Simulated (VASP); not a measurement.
Given:

```
CELL_PARAMETERS angstrom
      4.07468     0.00000     0.00000
      0.00000     4.07468     0.00000
      0.00000     0.00000     4.07468
ATOMIC_POSITIONS crystal
  Hf 0.50000 0.50000 0.50000
  Pb 0.00000 0.00000 0.00000
  O  0.00000 0.50000 0.50000
  O  0.50000 0.00000 0.50000
  O  0.50000 0.50000 0.00000
```

The numbers are results of LDA (Ceperley-Alder, Perdew-Zunger), VASP's LDA PAW potentials (set 64) (plane waves; VASP), not measurements. Numerical set-up: 520 eV cut-off, 6×6×6 Γ-centred mesh, tetrahedra with Blöchl corrections, potentials Hf_pv Pb_d O.

The cores are frozen, which limits the accuracy of field gradients.

Question: Give the principal components of the electric field gradient (V/Å²) and the asymmetry η at each nucleus.

Answer: 
| atom | Vxx | Vyy | Vzz | η |
|---|---|---|---|---|
| Hf1 | 0.0 | 0.0 | 0.0 | - |
| Pb2 | 0.0 | 0.0 | 0.0 | - |
| O3 | 18.0 | 18.0 | -35.9 | 0.00 |
| O4 | 18.0 | 18.0 | -35.9 | 0.00 |
| O5 | 18.0 | 18.0 | -35.9 | 0.00 |

The structure comes from a computed database's HfPbO3 entry (Pm-3m); how it stands against other phases isn't given here. It was relaxed first, which changed the volume by -6 %.
